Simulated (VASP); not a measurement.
# NaH12ClO6 in VASP: a series of runs, part 2 of 2

VASP 6.6.1. The steps go on from the part before.

**3. Single point, PBE+D3(BJ)**

INCAR

```
PREC = Accurate
ENCUT = 520
EDIFF = 1E-6
ISMEAR = -1
SIGMA = 0.02
LREAL = Auto
LASPH = T
NELM = 100
ALGO = Normal
ISIF = 2
LWAVE = F
LCHARG = T
GGA = PE
IVDW = 12
LELF = T
LVHAR = T
NBANDS = 47
```

KPOINTS

```
regular mesh
0
Gamma
  1 1 1
```

POSCAR

```
NaH12ClO6
1.0
    6.2692210000      0.0000000000      0.0000000000
    0.0000000000      6.2692210000      0.0000000000
    0.0000000000      0.0000000000      6.2692210000
O H Na Cl
6 12 1 1
Direct
    0.5030768576      0.0497669487      0.7136771857
    0.6312746033      0.5076388279      0.7713079504
    0.4661823215      0.7045532451      0.1706432107
    0.1612640550      0.2999894245      0.9942224082
    1.1939920446      1.0481685045      0.3723907643
    0.9175940679      0.7760772830     -0.0764688308
    0.6229003572     -0.0359215284      0.7854723896
    0.5664499624      0.1863389407      0.6870869602
    0.5167468175      0.6073322347      0.7171385408
    0.7233434585      0.5012584498      0.6343850376
    0.4968081361      0.5764193031      0.0821473673
    0.3692484282      0.6605445876      0.2777059542
    0.0874909339      0.3270741293      0.8564859972
    0.0698970414      0.3376336550      1.1107919150
    1.1253551279      1.1808165640      0.4263847135
    1.2993799389      1.0162825653      0.4850841915
    0.8609363109      0.7582441263      0.0654307768
    0.8459264716      0.6690942942     -0.1510235482
    0.2539071441      0.9822911012      0.9699610207
    0.9465290823      0.4653847743      0.4047552319
```

Potentials or basis: VASP PAW PBE potentials, release 64 (O, H, Na_pv, Cl).

Launch:

```bash
$ cat potpaw_PBE.64/O/POTCAR potpaw_PBE.64/H/POTCAR potpaw_PBE.64/Na_pv/POTCAR potpaw_PBE.64/Cl/POTCAR > POTCAR
$ mpirun -np 1 vasp_gam > vasp.out
```

Run time: 29 s. Hardware: 1 thread of Intel Xeon 6975P-C (Granite Rapids), shared host; peak memory 0.3 GiB.

The run converged. Its results:

| Quantity | Value |
| --- | --- |
| Free energy | -94.1417 eV |
| Pressure | 0.4 GPa |
| Largest force | 3.077 eV/Å |
| Band gap on the k mesh | 3.86 eV, direct |
| Dispersion energy per atom | -0.044 eV |

Forces on the atoms (eV/Å):
```
O    1.103 -2.143  1.009
O   -0.789  0.818 -1.903
O    1.099 -0.017 -1.788
O    0.386  0.322 -2.238
O    0.369  0.022  0.722
O    1.499  2.495  0.997
H   -1.017  1.032 -0.915
H    0.279  0.967 -0.034
H    0.819 -1.043  0.658
H   -0.056 -0.322  0.509
H   -0.236  0.537  0.685
H   -1.084 -0.531  0.876
H    0.216  0.280  0.996
H   -0.940  0.592  0.885
H   -0.083 -0.263 -0.435
H   -0.114  0.016 -0.463
H   -0.038  0.022  0.816
H   -1.205 -1.856 -1.413
Na  -0.023 -1.101  0.671
Cl  -0.183  0.173  0.366
```

Stress tensor (GPa, compression positive):
```
-0.33  1.23 -1.27
 1.23  2.42  1.25
-1.27  1.25 -0.96
```

Levels at points of the mesh, in eV from the valence-band top:
```csv
k point,band 29,band 30,band 31,band 32,band 33,band 34
"(0.00, 0.00, 0.00)",-0.29,-0.10,0.00,3.86,6.76,7.40
```

**4. Single point, PBE+D3(BJ)**

INCAR

```
SYSTEM = NaH12ClO6
ALGO = Normal
EDIFF = 1E-7
ENCUT = 520
GGA = PE
ISIF = 2
ISMEAR = -1
IVDW = 12
LASPH = .True.
LCHARG = .True.
LELF = .True.
LREAL = Auto
LVHAR = .True.
LWAVE = .False.
NBANDS = 47
NELM = 100
PREC = Accurate
SIGMA = 0.02
```

KPOINTS

```
k-points
0
Gamma
  1 1 1
  0 0 0
```

POSCAR

```
NaH12ClO6
1.0
    6.2692210000      0.0000000000      0.0000000000
    0.0000000000      6.2692210000      0.0000000000
    0.0000000000      0.0000000000      6.2692210000
O H Na Cl
6 12 1 1
Direct
    0.5267002073      0.0343902376      0.6754587213
    0.6409568270      0.4449835155      0.7190207523
    0.4585099169      0.7689472105      0.1712812485
    0.1552824506      0.3570459552      0.9618100877
    1.2407283138      1.0269856494      0.3751662288
    0.9010210359      0.7756944603     -0.0405792043
    0.6664623882     -0.0188699681      0.7021127505
    0.5569751011      0.1815855590      0.7128955894
    0.5274658526      0.5215959048      0.6407335138
    0.7532674315      0.4189834750      0.6028181173
    0.5196020367      0.6340500678      0.2038211765
    0.3540152756      0.8039754859      0.2876433930
    0.1448983853      0.5076069260      0.9120750409
    0.0633571539      0.3596459592      1.0897845203
    1.1151784249      1.1142532701      0.4384595789
    1.3695481464      1.0456163533      0.4705688314
    0.7999717987      0.7657729724      0.0795952161
    0.8222074162      0.6836894089     -0.1380394789
    0.2375733763      0.9620812538      0.9720186926
    0.9471830711      0.4907786789      0.4011184165
```

Launch:

```bash
$ cat potpaw_PBE.64/O/POTCAR potpaw_PBE.64/H/POTCAR potpaw_PBE.64/Na_pv/POTCAR potpaw_PBE.64/Cl/POTCAR > POTCAR
$ mpirun -np 1 vasp_gam > vasp.out
```

Run time: 27 s. Hardware: 1 thread of Intel Xeon 6975P-C (Granite Rapids), shared host; peak memory 0.3 GiB.

Results (log left out):

```yaml
Free_energy: -94.0241 eV
Pressure: -0.1 GPa
Largest_force: 2.268 eV/Å
Band_gap_on_the_k_mesh: 3.68 eV, direct
Dispersion_energy_per_atom: -0.043 eV
```

Forces on the atoms (eV/Å):
```
O   -0.770 -0.392  0.245
O   -0.673  0.139  0.033
O   -0.371  0.539  0.148
O   -0.104  0.436 -0.255
O   -1.590  1.317  0.939
O   -0.594  0.231  0.097
H    1.059 -1.172  0.044
H   -0.308  1.653  0.183
H    0.468 -0.370  0.386
H   -0.072  0.517  0.157
H    0.309 -1.208  0.181
H    0.382 -0.146 -0.421
H   -0.020 -1.166  0.290
H    0.194  0.241  0.085
H    1.852 -0.946 -0.860
H   -0.719  0.107 -0.176
H    0.649  0.390  0.216
H    0.087 -0.537 -0.724
Na  -0.130  0.529 -0.150
Cl   0.351 -0.162 -0.418
```

Stress tensor (GPa, compression positive):
```
-1.43 -0.05 -0.06
-0.05  0.70  0.00
-0.06  0.00  0.33
```

Levels at points of the mesh, in eV from the valence-band top:
```
           k point  band 27  band 28  band 29  band 30  band 31  band 32  band 33  band 34  band 35  band 36
(0.00, 0.00, 0.00)    -1.39    -0.86    -0.15    -0.13     0.00     3.68     6.40     7.09     7.52     7.97
```

**5. Molecular dynamics, PBE+D3(BJ)**

INCAR

```
PREC = Accurate ; ENCUT = 520
EDIFF = 1E-5 ; ISMEAR = -1
SIGMA = 0.02 ; LREAL = Auto
LASPH = T ; NELM = 80
ALGO = Fast ; ISIF = 2
LWAVE = F ; LCHARG = F
GGA = PE ; IVDW = 12
IBRION = 0 ; NSW = 40
POTIM = 0.5 ; TEBEG = 400.0
TEEND = 400.0 ; ISYM = 0
NELMIN = 4 ; RANDOM_SEED = 192808 0 0
MDALGO = 3 ; LANGEVIN_GAMMA = 20 20 20 20
```

KPOINTS

```
regular mesh
0
Gamma
  1 1 1
```

POSCAR

```
NaH12ClO6
1.0
    6.2692210000      0.0000000000      0.0000000000
    0.0000000000      6.2692210000      0.0000000000
    0.0000000000      0.0000000000      6.2692210000
O H Na Cl
6 12 1 1
Direct
    0.5203651100      0.0016441600      0.7545102600
    0.6571290500      0.5082844100      0.7741291800
    0.4501420100      0.5872501300      0.1775104100
    0.1275062300      0.2892017100      0.8886489100
    1.1330543400      1.0164037100      0.3496474700
    0.9355751700      0.7980585500     -0.0678936600
    0.6764372500      0.0241995000      0.7578892800
    0.4601042300      0.1337928800      0.6962599700
    0.5203724000      0.5861236400      0.7415247400
    0.7337400800      0.5079991800      0.6366742600
    0.4602205600      0.4645695200      0.0902806000
    0.3280353200      0.5480311000      0.2724999700
    0.0608028800      0.3275747900      0.7487598700
    0.0892754200      0.3898814400      0.9881212400
    1.0592092200      1.1497541900      0.3930698500
    1.0941968500      0.9019258300      0.4484480900
    0.8705376000      0.8288053100      0.0761824200
    0.8275868200      0.6965945500     -0.1232310600
    0.2808923600      0.9148397600      1.0274659900
    0.9398191500      0.4688843300      0.4312455400
```

Launch:

```bash
$ cat potpaw_PBE.64/O/POTCAR potpaw_PBE.64/H/POTCAR potpaw_PBE.64/Na_pv/POTCAR potpaw_PBE.64/Cl/POTCAR > POTCAR
$ mpirun -np 1 vasp_gam > vasp.out
```

Run time: 6.4 min. Hardware: 1 thread of Intel Xeon 6975P-C (Granite Rapids), shared host; peak memory 0.36 GiB.

Results (log left out):

| Property | Result |
| --- | --- |
| Dispersion energy per atom | -0.044 eV |

The path:
| step | potential energy change (eV) | largest force (eV/Å) | pressure (GPa) | volume (Å³) | temperature (K) |
| --- | --- | --- | --- | --- | --- |
| 1 | 0.0000 | 3.8429 | -0.30 | 246.40 | 405 |
| 2 | -0.0342 | 2.6324 | -0.56 | 246.40 | 394 |
| 3 | -0.0659 | 2.4574 | -0.76 | 246.40 | 400 |
| 4 | -0.0761 | 2.2783 | -0.90 | 246.40 | 396 |
| 5 | -0.0513 | 2.0395 | -0.92 | 246.40 | 374 |
| 6 | -0.0145 | 2.3896 | -0.88 | 246.40 | 358 |
| 7 | 0.0248 | 2.6528 | -0.83 | 246.40 | 352 |
| 8 | 0.0629 | 2.6956 | -0.77 | 246.40 | 342 |
| 9 | 0.0981 | 2.5721 | -0.65 | 246.40 | 332 |
| 10 | 0.1263 | 2.3679 | -0.62 | 246.40 | 316 |
| 11 | 0.1466 | 2.2523 | -0.53 | 246.40 | 302 |
| 12 | 0.1504 | 2.3895 | -0.44 | 246.40 | 296 |
| 13 | 0.1412 | 2.2809 | -0.34 | 246.40 | 298 |
| 14 | 0.1115 | 1.9129 | -0.29 | 246.40 | 319 |
| 15 | 0.0981 | 1.5793 | -0.22 | 246.40 | 328 |
| 16 | 0.1088 | 2.2807 | -0.15 | 246.40 | 331 |
| 17 | 0.1485 | 3.3214 | -0.03 | 246.40 | 324 |
| 18 | 0.1841 | 3.8478 | 0.03 | 246.40 | 320 |
| 19 | 0.1905 | 3.6438 | 0.03 | 246.40 | 325 |
| 20 | 0.1760 | 2.9525 | 0.00 | 246.40 | 346 |
| 21 | 0.1466 | 3.2404 | -0.14 | 246.40 | 360 |
| 22 | 0.1140 | 3.2061 | -0.24 | 246.40 | 359 |
| 23 | 0.0838 | 2.7170 | -0.36 | 246.40 | 375 |
| 24 | 0.0715 | 2.1331 | -0.49 | 246.40 | 396 |
| 25 | 0.0815 | 2.7001 | -0.61 | 246.40 | 399 |
| 26 | 0.1135 | 2.9545 | -0.75 | 246.40 | 385 |
| 27 | 0.1458 | 2.9844 | -0.86 | 246.40 | 368 |
| 28 | 0.1724 | 2.8428 | -0.94 | 246.40 | 352 |
| 29 | 0.1820 | 2.5592 | -1.02 | 246.40 | 338 |
| 30 | 0.1705 | 2.1903 | -1.06 | 246.40 | 325 |
| 31 | 0.1428 | 1.8907 | -1.01 | 246.40 | 323 |
| 32 | 0.1140 | 1.7568 | -0.97 | 246.40 | 340 |
| 33 | 0.0894 | 1.5592 | -0.92 | 246.40 | 353 |
| 34 | 0.0868 | 2.0959 | -0.80 | 246.40 | 346 |
| 35 | 0.1061 | 3.0772 | -0.65 | 246.40 | 331 |
| 36 | 0.1277 | 3.6390 | -0.46 | 246.40 | 329 |
| 37 | 0.1458 | 3.7095 | -0.33 | 246.40 | 342 |
| 38 | 0.1509 | 3.2259 | -0.14 | 246.40 | 354 |
| 39 | 0.1539 | 2.6095 | 0.04 | 246.40 | 347 |
| 40 | 0.1469 | 2.4785 | 0.10 | 246.40 | 344 |
